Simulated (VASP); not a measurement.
# YbPd (Pm-3m) in VASP: single point with r2SCAN

Aim: the single point of YbPd with r2SCAN.

Everything below comes from runs of VASP 6.6.1. Logs are shortened: lines on timing, memory, paths and dates and some standing lists are left out, and cuts for length are marked.

## (1) The cell of the first run

Symmetry: Pm-3m, No. 221, cubic system. Conventional cell: a = 3.447 Å, b = 3.447 Å, c = 3.447 Å, α = 90.00°, β = 90.00°, γ = 90.00°. Within 3.9 Å of Yb (site symmetry m-3m) lie 8 Pd at 2.99 Å and 6 Yb at 3.45 Å. Pd (site symmetry m-3m) has 8 Yb at 2.99 Å and 6 Pd at 3.45 Å within 3.9 Å.

## (2) Single point, r2SCAN

POSCAR reads:

```
YbPd
1.0
    3.4470001228      0.0000000000      0.0000000000
    0.0000000000      3.4470001228      0.0000000000
    0.0000000000      0.0000000000      3.4470001228
Yb Pd
1 1
Direct
    0.0000000000      0.0000000000      0.0000000000
    0.5000000000      0.5000000000      0.5000000000
```

INCAR.step1 reads:

```
SYSTEM = YbPd
  PREC = Accurate
  ENCUT = 800
  ISMEAR = 0
  SIGMA = 0.1
  LREAL = .False.
  LASPH = .True.
  NELM = 200
  NBANDS = 24
  GGA = PE
  ALGO = Normal
  EDIFF = 1E-5
  LWAVE = .True.
  LCHARG = .False.
  GGA_COMPAT = .False.
  LMAXMIX = 6
```

INCAR.step2 reads:

```
SYSTEM = YbPd
  PREC = Accurate
  ENCUT = 800
  EDIFF = 1E-6
  ISMEAR = 0
  SIGMA = 0.1
  LREAL = .False.
  LASPH = .True.
  NELM = 200
  ALGO = Normal
  ISIF = 2
  LWAVE = .False.
  LCHARG = .False.
  METAGGA = R2SCAN
  LMIXTAU = .True.
  NBANDS = 24
  ISTART = 1
  GGA_COMPAT = .False.
  LMAXMIX = 6
```

KPOINTS reads:

```
regular mesh
0
Gamma
  6 6 6
  0 0 0
```

Potentials or basis: VASP PAW PBE potentials, release 64 (Yb, Pd).

Started as:

```bash
$ cat potpaw_PBE.64/Yb/POTCAR potpaw_PBE.64/Pd/POTCAR > POTCAR
$ cp INCAR.step1 INCAR
$ mpirun -np 1 vasp_std > vasp.out
$ cp INCAR.step2 INCAR
$ mpirun -np 1 vasp_std > vasp.out
```

OUTCAR:

```text
SYSTEM = YbPd
   PREC = Accurate
   ENCUT = 800
   EDIFF = 1E-6
   ISMEAR = 0
   LREAL = .False.
   LASPH = .True.
   NELM = 200
   ISIF = 2
   METAGGA = R2SCAN
   ISTART = 1

 ion  position               nearest neighbor table
   1  0.000  0.000  0.000-   2 2.99   2 2.99   2 2.99   2 2.99   2 2.99   2 2.99   2 2.99   2 2.99

   2  0.500  0.500  0.500-   1 2.99   1 2.99   1 2.99   1 2.99   1 2.99   1 2.99   1 2.99   1 2.99

  LATTYP: Found a simple cubic cell.
 ALAT       =     3.4470001228

  Lattice vectors:

 A1 = (   3.4470001228,   0.0000000000,   0.0000000000)
 A2 = (   0.0000000000,   3.4470001228,   0.0000000000)
 A3 = (   0.0000000000,   0.0000000000,   3.4470001228)

Analysis of symmetry for initial positions (statically):
=====================================================================
 Subroutine PRICEL returns:
 Original cell was already a primitive cell.

 Routine SETGRP: Setting up the symmetry group for a
 simple cubic supercell.

 Subroutine GETGRP returns: Found 48 space group operations
 (whereof 48 operations were pure point group operations)
 out of a pool of 48 trial point group operations.

The static configuration has the point symmetry O_h .

Analysis of symmetry for dynamics (positions and initial velocities):
=====================================================================
 Subroutine PRICEL returns:
 Original cell was already a primitive cell.

 Routine SETGRP: Setting up the symmetry group for a
 simple cubic supercell.

 Subroutine GETGRP returns: Found 48 space group operations
 (whereof 48 operations were pure point group operations)
 out of a pool of 48 trial point group operations.

The dynamic configuration has the point symmetry O_h .

 Subroutine INISYM returns: Found 48 space group operations
 (whereof 48 operations are pure point group operations),
 and found     1 'primitive' translations

----------------------------------------------------------------------------------------

                                     Primitive cell

  volume of cell :      40.9566

  direct lattice vectors                    reciprocal lattice vectors
     3.447000123  0.000000000  0.000000000     0.290107329  0.000000000  0.000000000
     0.000000000  3.447000123  0.000000000     0.000000000  0.290107329  0.000000000
     0.000000000  0.000000000  3.447000123     0.000000000  0.000000000  0.290107329

  length of vectors
     3.447000123  3.447000123  3.447000123     0.290107329  0.290107329  0.290107329

  position of ions in fractional coordinates (direct lattice)
     0.000000000  0.000000000  0.000000000
     0.500000000  0.500000000  0.500000000

  ion indices of the primitive-cell ions
   primitive index   ion index
                 1           1
                 2           2

----------------------------------------------------------------------------------------

 KPOINTS: regular mesh

Automatic generation of k-mesh.
 Grid dimensions read from file:
 generate k-points for:    6    6    6

 Generating k-lattice:

  Cartesian coordinates                     Fractional coordinates (reciprocal lattice)
     0.048351222  0.000000000  0.000000000     0.166666667  0.000000000  0.000000000
     0.000000000  0.048351222  0.000000000     0.000000000  0.166666667  0.000000000
     0.000000000  0.000000000  0.048351222     0.000000000  0.000000000  0.166666667

  Length of vectors
     0.048351222  0.048351222  0.048351222

  Shift w.r.t. Gamma in fractional coordinates (k-lattice)
     0.000000000  0.000000000  0.000000000

 Subroutine IBZKPT returns following result:
 ===========================================

 Found     20 irreducible k-points:

 Following reciprocal coordinates:
            Coordinates               Weight
  0.000000  0.000000  0.000000      1.000000
  0.166667  0.000000  0.000000      6.000000
  0.333333  0.000000  0.000000      6.000000
  0.500000  0.000000  0.000000      3.000000
  0.166667  0.166667  0.000000     12.000000
  0.333333  0.166667  0.000000     24.000000
[... 12 lines left out ...]
  0.500000  0.500000  0.333333      6.000000
  0.500000  0.500000  0.500000      1.000000
   k-points           NKPTS =     20   k-points in BZ     NKDIM =     20   number of bands    NBANDS=     24
   number of dos      NEDOS =    301   number of ions     NIONS =      2
   total plane-waves  NPLWV =  32768
   dimension x,y,z NGX =    32 NGY =   32 NGZ =   32
   dimension x,y,z NGXF=    64 NGYF=   64 NGZF=   64
   ions per type =               1   1
   NGX,Y,Z   is equivalent  to a cutoff of  15.43, 15.43, 15.43 a.u.
   NGXF,Y,Z  is equivalent  to a cutoff of  30.87, 30.87, 30.87 a.u.
 SYSTEM =  YbPd
   PREC   = accura    normal or accurate (medium, high low for compatibility)
   ISTART =      1    job   : 0-new  1-cont  2-samecut
   ICHARG =      0    charge: 1-file 2-atom 10-const
   ISPIN  =      1    spin polarized calculation?
   LNONCOLLINEAR =      F non collinear calculations
   LSORBIT =      F    spin-orbit coupling
   LASPH  =      T    aspherical Exc in radial PAW
   ENCUT  =  800.0 eV  58.80 Ry    7.67 a.u.   7.95  7.95  7.95*2*pi/ulx,y,z
   NELM   =    200;   NELMIN=  2; NELMDL=  0     # of ELM steps
   EDIFF  = 0.1E-05   stopping-criterion for ELM
   LREAL  =      F    real-space projection
   EDIFFG = 0.1E-04   stopping-criterion for IOM
   NSW    =      0    number of steps for IOM
   IBRION =     -1    ionic relax: 0-MD 1-quasi-New 2-CG
   NFREE  =      0    steps in history (QN), initial steepest desc. (CG)
   ISIF   =      2    stress and relaxation
   ISYM   =      2    0-nonsym 1-usesym 2-fastsym
   POTIM  = 0.5000    time-step for ionic-motion
   TEBEG  =    0.0;   TEEND  =   0.0 temperature during run
   PSTRESS=    0.0 pullay stress
   NELECT =      34.0000    total number of electrons
   NUPDOWN=      -1.0000    fix difference up-down
   EMIN   =  10.00;   EMAX   =-10.00  energy-range for DOS
   EFERMI =   0.00;   METHOD = LEGACY
   ISMEAR =     0;   SIGMA  =   0.10  broadening in eV -4-tet -1-fermi 0-gaus
   EFERMI_NEDOS =   21; number of points for ismear=-14 and -15
   IALGO  =     38    algorithm
   IMIX   =      4    mixing-type and parameters
     AMIX     =   0.40;   BMIX     =  1.00
     AMIX_MAG =   1.60;   BMIX_MAG =  1.00
  volume/ion in A,a.u.               =      20.48       138.19
  Fermi-wavevector in a.u.,A,eV,Ry     =   1.538603  2.907538 32.209050  2.367298
  Thomas-Fermi vector in A             =   2.644948
   LORBIT       =      0    0 simple, 1 ext, 2 COOP (PROOUT), +10 PAW based schemes
   METAGGA = R2SCAN    functional components
   LHFCALC =     F    Hartree Fock is set to
   AEXX    =    0.0000 exact exchange contribution
   IVDW    =     0    specifies the selected vdW correction
   LEPSILON=     F    determine dielectric tensor
   LRPA    =     F    only Hartree local field effects (RPA)
 non-spin polarized calculation
 Gauss-broadening in eV      SIGMA  =   0.10
  energy-cutoff  :      800.00
  volume of cell :       40.96
 maximum number of plane-waves:      2176
 NGX is ok and might be reduce to    32
   NGX = 15   NGY = 15   NGZ = 15

 number of electron      34.0000006 magnetization

 Free energy of the ion-electron system (eV)
  ---------------------------------------------------
  ext. energy  EPLUGINS =         0.00000000
  ---------------------------------------------------
  free energy    TOTEN  =       -60.12950942 eV

  energy without entropy =      -60.09883571  energy(sigma->0) =      -60.11417256

 E-fermi :   5.0521     XC(G=0): -12.5886

 val. band max:        4.9983320790   @ k =   0.5000   0.1667   0.0000
 cond. band min:       5.0560913014   @ k =   0.5000   0.5000   0.1667
 fundamental gap:      0.0577592224
 Fermi energy:         5.0521375686

 k-point     1 :       0.0000    0.0000    0.0000
  band No.  band energies     occupation
      1     -47.8433      2.00000
      2     -19.3800      2.00000
      3     -19.3800      2.00000
      4     -19.3800      2.00000
      5      -1.2989      2.00000
      6       0.9799      2.00000
[... 16 lines left out ...]
     23      13.3833      0.00000
     24      13.3833      0.00000

 k-point     2 :       0.1667    0.0000    0.0000
  band No.  band energies     occupation
      1     -47.8393      2.00000
      2     -19.4794      2.00000
      3     -19.3736      2.00000
      4     -19.3736      2.00000
      5      -0.7806      2.00000
      6       1.0987      2.00000
[... 16 lines left out ...]
     23      12.6197      0.00000
     24      15.7177      0.00000

 k-point     3 :       0.3333    0.0000    0.0000
  band No.  band energies     occupation
      1     -47.8314      2.00000
      2     -19.6720      2.00000
      3     -19.3608      2.00000
      4     -19.3608      2.00000
      5       0.5564      2.00000
      6       1.3595      2.00000
[... 16 lines left out ...]
     23      12.5862      0.00000
     24      18.5099      0.00000

 k-point     4 :       0.5000    0.0000    0.0000
  band No.  band energies     occupation
      1     -47.8274      2.00000
      2     -19.7654      2.00000
      3     -19.3544      2.00000
      4     -19.3544      2.00000
      5       1.4669      2.00000
      6       1.5042      2.00000
[... 16 lines left out ...]
     23      13.7262      0.00000
     24      18.2536      0.00000

 k-point     5 :       0.1667    0.1667    0.0000
  band No.  band energies     occupation
      1     -47.8355      2.00000
      2     -19.4788      2.00000
      3     -19.4614      2.00000
      4     -19.3664      2.00000
      5      -0.3196      2.00000
      6       1.2468      2.00000
[... 343 lines left out ...]
 k-point    18 :       0.5000    0.3333    0.3333
  band No.  band energies     occupation
      1     -47.8055      2.00000
      2     -19.6840      2.00000
      3     -19.5897      2.00000
      4     -19.5881      2.00000
      5       1.5395      2.00000
      6       1.8897      2.00000
[... 16 lines left out ...]
     23      13.4372      0.00000
     24      14.4524      0.00000

 k-point    19 :       0.5000    0.5000    0.3333
  band No.  band energies     occupation
      1     -47.8018      2.00000
      2     -19.6740      2.00000
      3     -19.6740      2.00000
      4     -19.5807      2.00000
      5       1.6352      2.00000
      6       1.8688      2.00000
[... 16 lines left out ...]
     23      13.5434      0.00000
     24      14.0593      0.00000

 k-point    20 :       0.5000    0.5000    0.5000
  band No.  band energies     occupation
      1     -47.7981      2.00000
      2     -19.6664      2.00000
      3     -19.6664      2.00000
      4     -19.6664      2.00000
      5       1.8617      2.00000
      6       1.8617      2.00000
[... 16 lines left out ...]
     23      14.2053      0.00000
     24      14.2053      0.00000

------------------------ aborting loop because EDIFF is reached ----------------------------------------

  FORCE on cell =-STRESS in cart. coord.  units (eV):
  Direction    XX          YY          ZZ          XY          YZ          ZX
  --------------------------------------------------------------------------------------
  -------------------------------------------------------------------------------------
  Total        0.4266073      0.4266073      0.4266073     -0.0000000     -0.0000000      0.0000000
  in kB       16.6884114     16.6884114     16.6884114     -0.0000000     -0.0000000      0.0000000
  external PRESSURE =      16.6884114 kB  Pullay stress =       0.0000000 kB

 VOLUME and BASIS-vectors are now :
 -----------------------------------------------------------------------------
  energy-cutoff  :      800.00
  volume of cell :       40.96
      direct lattice vectors                 reciprocal lattice vectors
     3.447000123  0.000000000  0.000000000     0.290107329  0.000000000  0.000000000
     0.000000000  3.447000123  0.000000000     0.000000000  0.290107329  0.000000000
     0.000000000  0.000000000  3.447000123     0.000000000  0.000000000  0.290107329

 POSITION                                       TOTAL-FORCE (eV/Angst)
 -----------------------------------------------------------------------------------
      0.00000      0.00000      0.00000         0.000000      0.000000      0.000000
      1.72350      1.72350      1.72350         0.000000      0.000000      0.000000
 -----------------------------------------------------------------------------------
    total drift:                                0.000000      0.000000     -0.000000

  FREE ENERGIE OF THE ION-ELECTRON SYSTEM (eV)
  ---------------------------------------------------
  free  energy   TOTEN  =       -60.1295094219 eV

  energy  without entropy=      -60.0988357071  energy(sigma->0) =      -60.11417256
```

Run time: 2.4 min. Hardware: 1 thread of AMD EPYC 7R13 (Zen 3), shared host; peak memory 0.19 GiB.

What came out:

```
Free energy            : -60.1295 eV
Pressure               : 1.7 GPa
Band gap on the k mesh : zero (bands 17 and 18 overlap by 0.20 eV)
```

Caveat: the PAW data sets were made with another functional, which shifts forces and pressure a little; spin-orbit coupling is left out, which moves the levels of the heavy elements. Spin polarisation is off, so any magnetic state and its effect on volume and gap are missing.

The gap in the log of VASP goes by the Fermi energy; the results here count the filled bands.